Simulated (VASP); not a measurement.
These are PBEsol GGA, VASP's PBE PAW potentials (set 64) (plane waves; VASP) values and carry that method's errors.

VASP input:

File POSCAR:
```
FeSi
1
    4.3035547499     0.0000000000     0.0000000000
    0.0000000000     4.3035547499     0.0000000000
    0.0000000000     0.0000000000     4.3035547499
Fe Si
4 4
Direct
  0.8601880651   0.6398119349   0.3601880651
  0.3601880651   0.8601880651   0.6398119349
  0.1398119349   0.1398119349   0.1398119349
  0.6398119349   0.3601880651   0.8601880651
  0.1577540160   0.3422459840   0.6577540160
  0.6577540160   0.1577540160   0.3422459840
  0.8422459840   0.8422459840   0.8422459840
  0.3422459840   0.6577540160   0.1577540160
```

### INCAR
```
ALGO = Normal
EDIFF = 1E-6
EDIFFG = -0.02
ENCUT = 500
GGA = PS
IBRION = 2
ISIF = 3
ISMEAR = 0
LASPH = .True.
LCHARG = .False.
LMAXMIX = 4
LREAL = .False.
LWAVE = .False.
NELM = 100
NSW = 40
PREC = Accurate
PSTRESS = 200
SIGMA = 0.05
SYSTEM = FeSi
```

**KPOINTS**
```
kpoints
0
G
 5 5 5
0 0 0
```

POTCAR, in this order: Fe Si (PBE.64 set). Program: vasp_std.

Question: What does the run give for the energy per atom (σ→0), without the PV term?

Answer: 
The energy per atom (σ→0) is -7.935 eV/atom. The last line of OSZICAR gives the enthalpy of the cell instead, which includes the PV term at 20 GPa.

File OSZICAR:
```
...
DAV:   8    -0.635602221295E+02    0.36538E+00   -0.35114E+00   900   0.174E+01    0.277E+00
DAV:   9    -0.634907285812E+02    0.69494E-01   -0.34287E-01  1002   0.578E+00    0.104E+00
DAV:  10    -0.634800782320E+02    0.10650E-01   -0.11468E-02   796   0.104E+00    0.313E-01
DAV:  11    -0.634795029126E+02    0.57532E-03   -0.58042E-03  1007   0.865E-01    0.129E-01
DAV:  12    -0.634794493739E+02    0.53539E-04   -0.18611E-04  1012   0.142E-01    0.590E-02
DAV:  13    -0.634794386558E+02    0.10718E-04   -0.90370E-05  1007   0.965E-02    0.162E-02
DAV:  14    -0.634794382879E+02    0.36795E-06   -0.16686E-06   500   0.152E-02
   1 F= -.53529935E+02 E0= -.53529640E+02  d E =-.535299E+02
```

The compound is FeSi in the B20 structure. It was relaxed first under an external pressure of 20 GPa. The run is not spin-polarised, so no magnetic state was tried.
